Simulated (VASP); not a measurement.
VASP runs on Si2W (space group I4/mmm) share one base input (PBE GGA, plane waves, VASP's PBE PAW potentials (set 64)) and change the settings named in each case.

### KPOINTS
```
Automatic mesh
0
Gamma
10 10 10
0 0 0
```

POSCAR:
```
Si2W
1
   -1.5806830000     1.5806830000     3.8362730000
    1.5806830000    -1.5806830000     3.8362730000
    1.5806830000     1.5806830000    -3.8362730000
Si W
2 1
Direct
  0.3349900000   0.3349900000   0.0000000000
  0.6650100000   0.6650100000   0.0000000000
  0.0000000000   0.0000000000   0.0000000000
```

**INCAR**
```
SYSTEM = Si2W
PREC = Accurate
ENCUT = 300
EDIFF = 1E-6
NELM = 100
ALGO = Normal
LREAL = .FALSE.
LASPH = .TRUE.
ISMEAR = 1
SIGMA = 0.1
GGA = PE
LMAXMIX = 6
LWAVE = .FALSE.
LCHARG = .FALSE.
ISIF = 2
```

POTCAR, in this order: Si W_sv (PBE.64 set). Program: vasp_std.

| change | E (eV/atom) | P (GPa) | largest force (eV/Å) | −TS (eV) |
|---|---|---|---|---|
| base run | -8.2159 | 17.05 | 0.236 | -0.0003 |
| SIGMA = 0.03, KPOINTS 7×7×7 Γ-centred mesh | -8.2172 | 17.04 | 0.246 | -0.0001 |
| KPOINTS 7×7×7 Γ-centred mesh | -8.2173 | 17.02 | 0.252 | -0.0007 |
| SIGMA = 0.3, KPOINTS 7×7×7 Γ-centred mesh | -8.2173 | 16.99 | 0.245 | 0.0029 |
| SIGMA = 0.03, KPOINTS 8×8×8 Γ-centred mesh | -8.2175 | 17.02 | 0.229 | -0.0001 |
| KPOINTS 8×8×8 Γ-centred mesh | -8.2176 | 17.01 | 0.225 | 0.0003 |
| SIGMA = 0.3, KPOINTS 8×8×8 Γ-centred mesh | -8.2175 | 17.01 | 0.241 | 0.0031 |
| SIGMA = 0.03 | -8.2159 | 17.05 | 0.229 | -0.0001 |
| SIGMA = 0.3 | -8.2162 | 17.02 | 0.267 | 0.0007 |
| SIGMA = 0.03, KPOINTS 12×12×12 Γ-centred mesh | -8.2169 | 17.04 | 0.301 | 0.0000 |
| KPOINTS 12×12×12 Γ-centred mesh | -8.2169 | 17.03 | 0.294 | 0.0000 |
| SIGMA = 0.3, KPOINTS 12×12×12 Γ-centred mesh | -8.2171 | 17.00 | 0.281 | 0.0034 |
 Energies of different potentials or functionals have different zeros.

The structure comes from a computed database's Si2W entry; how it stands against other phases isn't given here. The cell was not relaxed at this level.
